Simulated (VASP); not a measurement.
Consider the following.

```xyz
2
Lattice="0.0000 3.0914 3.2151 3.2151 0.0000 3.2151 3.2151 3.0914 0.0000" Properties=species:S:1:pos:R:3 pbc="T T T"
Al     0.0000     0.0000     0.0000
Sb     1.6075     1.5457     1.6075
```

All values below come from r2SCAN meta-GGA, VASP's PBE PAW potentials (set 64) (plane waves; VASP). Numerical set-up: 480 eV cut-off, 8×8×8 Γ-centred mesh, Gaussian smearing of 0.050 eV, potentials Al Sb.

Unless said otherwise, spin-orbit coupling is left out, though it shifts the bands of the heavy elements here.

Question: Estimate the energy per atom (σ→0), pressure, band gap (on the k-mesh) with the smallest direct gap where there is one.

Answer: 
```
Item                                           Value
-----------------------------------  ---------------
band gap (on the k-mesh)                     1.23 eV
smallest direct gap (on the k-mesh)          1.23 eV
energy per atom (σ→0)                -16.439 eV/atom
pressure                                  -37.0 kbar
```

Total energies compare only between runs with the same potentials, cut-off and functional.

The compound is AlSb in the zinc blende structure. This cell was strained or had an atom moved on purpose.
